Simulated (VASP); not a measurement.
A cell of SnS₂ (1T layered) near equilibrium:

```xyz
3
Lattice="1.8511 -3.2061 0.0000 1.8511 3.2061 0.0000 0.0000 0.0000 6.5574" Properties=species:S:1:pos:R:3 pbc="T T T"
Sn     3.7021     0.0000     0.0000
S      1.8511     1.0687     1.4774
S      1.8511    -1.0687     5.0800
```

Computed with PBE GGA, VASP's PBE PAW potentials (set 64) (plane waves; VASP 6.6.1).

Without a dispersion term in the relaxation, distances and binding between the weakly bound layers, chains or molecules are unreliable, and so is what depends on them. Unless said otherwise, spin-orbit coupling is left out, though it shifts the bands of the heavy elements here.

```json
[
 {"run": "as it is", "ΔE (meV/atom)": "0.0", "σxx": "0.03", "σyy": "0.03", "σzz": "0.10", "largest shear component, with its sign (GPa)": "0.00", "gap (eV)": "1.53"},
 {"run": "after one change", "ΔE (meV/atom)": "0.0", "σxx": "-0.47", "σyy": "-0.09", "σzz": "0.10", "largest shear component, with its sign (GPa)": "0.00", "gap (eV)": "1.51"}
]
```
Stress is in GPa, positive when the cell is compressed; gaps are those on the k-mesh, and 0.00 means metallic.

Q: Name the change that produced these shifts.
A. uniaxial strain of +3.0 % along x
B. biaxial strain of +0.5 % in the xz plane with the ions relaxed
C. biaxial strain of -2.0 % in the xy plane
D. isotropic strain of +4.0 %

A: B, biaxial strain of +0.5 % in the xz plane with the ions relaxed

The compound is SnS2 in the 1T layered structure.
